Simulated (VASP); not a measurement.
These are LDA (Ceperley-Alder, Perdew-Zunger), VASP's LDA PAW potentials (set 64) (plane waves; VASP 6.6.1) values and carry that method's errors.

VASP input:

INCAR:
```
ALGO=Normal
EDIFF=1E-6
ENCUT=300
ISIF=2
ISMEAR=0
ISPIN=2
LASPH=T
LCHARG=F
LMAXMIX=4
LORBIT=11
LREAL=F
LWAVE=F
NELM=100
PREC=Accurate
SIGMA=0.272
SYSTEM=GaFe3
```

File POSCAR:
```
GaFe3
1
    3.6380300000     0.0000000000     0.0000000000
    0.0000000000     3.6380300000     0.0000000000
    0.0000000000     0.0000000000     3.6380300000
Ga Fe
1 3
Direct
  0.0000000000   0.0000000000   0.0000000000
  0.0000000000   0.5000000000   0.5000000000
  0.5000000000   0.0000000000   0.5000000000
  0.5000000000   0.5000000000   0.0000000000
```

### KPOINTS
```
kpoints
0
G
6 6 6
```

POTCAR, in this order: Ga_d Fe (LDA.64 set). Program: vasp_std. The INCAR's line for the spin-polarised start is left out here.

What VASP printed:

File OSZICAR:
```
       N       E                     dE             d eps       ncg     rms          rms(c)
DAV:   1     0.211865003345E+03    0.21187E+03   -0.12003E+04  2336   0.152E+03
DAV:   2    -0.139976165831E+02   -0.22586E+03   -0.21379E+03  2244   0.349E+02
DAV:   3    -0.340731258749E+02   -0.20076E+02   -0.19213E+02  2348   0.112E+02
DAV:   4    -0.344489693651E+02   -0.37584E+00   -0.37491E+00  2512   0.178E+01
DAV:   5    -0.344570705558E+02   -0.81012E-02   -0.81000E-02  2624   0.251E+00    0.217E+01
DAV:   6    -0.332422835548E+02    0.12148E+01   -0.29672E+01  2616   0.719E+01    0.146E+01
DAV:   7    -0.317847520126E+02    0.14575E+01   -0.65637E+00  2516   0.372E+01    0.604E+00
DAV:   8    -0.317461929806E+02    0.38559E-01   -0.26306E-01  2516   0.384E+00    0.212E+00
DAV:   9    -0.317097243044E+02    0.36469E-01   -0.41120E-02  2972   0.235E+00    0.669E-01
DAV:  10    -0.317052074453E+02    0.45169E-02   -0.40533E-03  2476   0.685E-01    0.155E-01
DAV:  11    -0.317049641316E+02    0.24331E-03   -0.26149E-04  2760   0.193E-01    0.562E-02
DAV:  12    -0.317049585955E+02    0.55361E-05   -0.37057E-05  2392   0.573E-02    0.245E-02
DAV:  13    -0.317049579642E+02    0.63130E-06   -0.38562E-06  2672   0.163E-02
   1 F= -.31704958E+02 E0= -.31651264E+02  d E =-.107388E+00  mag=     6.5880
```

**OUTCAR**
```
------------------------ aborting loop because EDIFF is reached ----------------------------------------
  FORCE on cell =-STRESS in cart. coord.  units (eV):
  Direction    XX          YY          ZZ          XY          YZ          ZX
  --------------------------------------------------------------------------------------
  Total       -4.2010623     -4.2010623     -4.2010623      0.0000000      0.0000000      0.0000000
  in kB     -139.7883158   -139.7883158   -139.7883158      0.0000000      0.0000000      0.0000000
  external PRESSURE =    -139.7883158 kB  Pullay stress =       0.0000000 kB
  volume of cell :       48.15
      direct lattice vectors                 reciprocal lattice vectors
     3.638030000  0.000000000  0.000000000     0.274874039  0.000000000  0.000000000
     0.000000000  3.638030000  0.000000000     0.000000000  0.274874039  0.000000000
     0.000000000  0.000000000  3.638030000     0.000000000  0.000000000  0.274874039
 POSITION                                       TOTAL-FORCE (eV/Angst)
 -----------------------------------------------------------------------------------
      0.00000      0.00000      0.00000         0.000000      0.000000      0.000000
      0.00000      1.81902      1.81902         0.000000      0.000000      0.000000
      1.81902      0.00000      1.81902         0.000000      0.000000      0.000000
      1.81902      1.81902      0.00000         0.000000      0.000000      0.000000
 -----------------------------------------------------------------------------------
    total drift:                                0.000000     -0.000000     -0.000000
  FREE ENERGIE OF THE ION-ELECTRON SYSTEM (eV)
  ---------------------------------------------------
  free  energy   TOTEN  =       -31.7049579642 eV

  energy  without entropy=      -31.5975698930  energy(sigma->0) =      -31.65126393

 total charge

# of ion       s       p       d       tot
------------------------------------------
    1        0.896   0.935  10.024  11.856
    2        0.449   0.498   6.269   7.216
    3        0.449   0.498   6.269   7.216
    4        0.449   0.498   6.269   7.216
--------------------------------------------------
tot          2.243   2.429  28.832  33.504

 magnetization (x)

# of ion       s       p       d       tot
------------------------------------------
    1       -0.008  -0.110   0.021  -0.098
    2        0.001   0.001   2.195   2.197
    3        0.001   0.001   2.195   2.197
    4        0.001   0.001   2.195   2.197
--------------------------------------------------
tot         -0.004  -0.108   6.607   6.494
```
(Selected blocks of OUTCAR.)

At this cut-off the stress carries a Pulay error, which pulls relaxed volumes low. The run has a spin-polarised start.

The structure comes from a computed database's GaFe3 entry (Pm-3m); how it stands against other phases isn't given here. The cell was not relaxed at this level.
